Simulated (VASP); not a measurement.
Level of theory: PBE GGA, VASP's PBE PAW potentials (set 64) (plane waves; VASP).

A VASP calculation is set up with these files.

**KPOINTS**
```
Regular mesh
0
gamma
  6 6 1
0 0 0
```

INCAR:
```
SYSTEM = InP, (111) planes slid
PREC = Normal
ENCUT = 400
EDIFF = 1E-5
NELM = 100
ALGO = Normal
LREAL = Auto
LASPH = .TRUE.
ISMEAR = 0
SIGMA = 0.05
GGA = PE
LMAXMIX = 4
LWAVE = .TRUE.
LCHARG = .FALSE.
NELMIN = 4
SYMPREC = 1E-4
IBRION = 2
ISIF = 2
NSW = 40
EDIFFG = -0.03
```

POSCAR:
```
InP, (111) planes slid
1
    4.1507170000     0.0000000000     0.0000000000
   -2.0753580000     3.5946260000     0.0000000000
    0.0000000000     0.0000000000    20.3342760000
In P
6 6
Direct
  0.0000000000   0.0000000000   0.0001000000
  0.6666670000   0.3333330000   0.1667670000
  0.3333330000   0.6666670000   0.3334330000
  0.0000000000   0.0000000000   0.5001000000
  0.6666670000   0.3333330000   0.6667670000
  0.3333330000   0.6666670000   0.8334330000
  0.0000000000   0.0000000000   0.1251000000
  0.6666670000   0.3333330000   0.2917670000
  0.3333330000   0.6666670000   0.4584330000
  0.0000000000   0.0000000000   0.6251000000
  0.6666670000   0.3333330000   0.7917670000
  0.3333330000   0.6666670000   0.9584330000
```

POTCAR, in this order: In P (PBE.64 set). Program: vasp_std.

Output

File OSZICAR:
```
       N       E                     dE             d eps       ncg     rms          rms(c)
DAV:   1     0.181593458130E+03    0.18159E+03   -0.14731E+04   434   0.999E+02
DAV:   2    -0.356902546290E+02   -0.21728E+03   -0.20980E+03   548   0.168E+02
DAV:   3    -0.520605196141E+02   -0.16370E+02   -0.16221E+02   540   0.503E+01
DAV:   4    -0.524154819750E+02   -0.35496E+00   -0.35360E+00   549   0.862E+00
DAV:   5    -0.524246409917E+02   -0.91590E-02   -0.91543E-02   534   0.138E+00    0.146E+01
DAV:   6    -0.501244500085E+02    0.23002E+01   -0.45912E+00   511   0.648E+00    0.896E+00
DAV:   7    -0.497944952698E+02    0.32995E+00   -0.23588E+00   530   0.452E+00    0.219E+00
DAV:   8    -0.497518635734E+02    0.42632E-01   -0.38868E-01   511   0.206E+00    0.114E+00
DAV:   9    -0.497548399743E+02   -0.29764E-02   -0.34158E-02   497   0.873E-01    0.520E-01
DAV:  10    -0.497536246399E+02    0.12153E-02   -0.17715E-03   565   0.183E-01    0.174E-01
DAV:  11    -0.497536419314E+02   -0.17292E-04   -0.80987E-05   497   0.359E-02    0.181E-01
DAV:  12    -0.497543367907E+02   -0.69486E-03   -0.32305E-03   511   0.174E-01    0.386E-01
DAV:  13    -0.497556121917E+02   -0.12754E-02   -0.20824E-03   567   0.135E-01    0.709E-01
DAV:  14    -0.497542791735E+02    0.13330E-02   -0.17256E-02   490   0.397E-01    0.309E-01
DAV:  15    -0.497543100468E+02   -0.30873E-04   -0.10404E-03   492   0.123E-01    0.369E-01
DAV:  16    -0.497539138813E+02    0.39617E-03   -0.15544E-03   490   0.121E-01    0.148E-02
DAV:  17    -0.497539279349E+02   -0.14054E-04   -0.14630E-04   530   0.406E-02    0.537E-02
DAV:  18    -0.497539260851E+02    0.18498E-05   -0.30110E-06   259   0.791E-03
   1 F= -.49753926E+02 E0= -.49753926E+02  d E =-.497539E+02
```

**OUTCAR**
```
------------------------ aborting loop because EDIFF is reached ----------------------------------------
  FORCE on cell =-STRESS in cart. coord.  units (eV):
  Direction    XX          YY          ZZ          XY          YZ          ZX
  --------------------------------------------------------------------------------------
  Total        8.9283237      8.9283218      8.7340571      0.0000012     -0.0000000     -0.0000000
  in kB       47.1492684     47.1492588     46.1233730      0.0000066     -0.0000000     -0.0000000
  external PRESSURE =      46.8073001 kB  Pullay stress =       0.0000000 kB
  volume of cell :      303.39
      direct lattice vectors                 reciprocal lattice vectors
     4.150717000  0.000000000  0.000000000     0.240922231  0.139096496  0.000000000
    -2.075358000  3.594626000  0.000000000     0.000000000  0.278193058  0.000000000
     0.000000000  0.000000000 20.334276000     0.000000000  0.000000000  0.049178048
  FREE ENERGIE OF THE ION-ELECTRON SYSTEM (eV)
  ---------------------------------------------------
  free  energy   TOTEN  =       -49.7539260851 eV

  energy  without entropy=      -49.7539260851  energy(sigma->0) =      -49.75392609

 reached required accuracy - stopping structural energy minimisation
```
(Selected blocks of OUTCAR.)

The cell is a supercell, built from InP (zinc blende). It is the starting point of a slip series, at zero slip: despite the title, no planes are slid yet, and this is the perfect crystal.
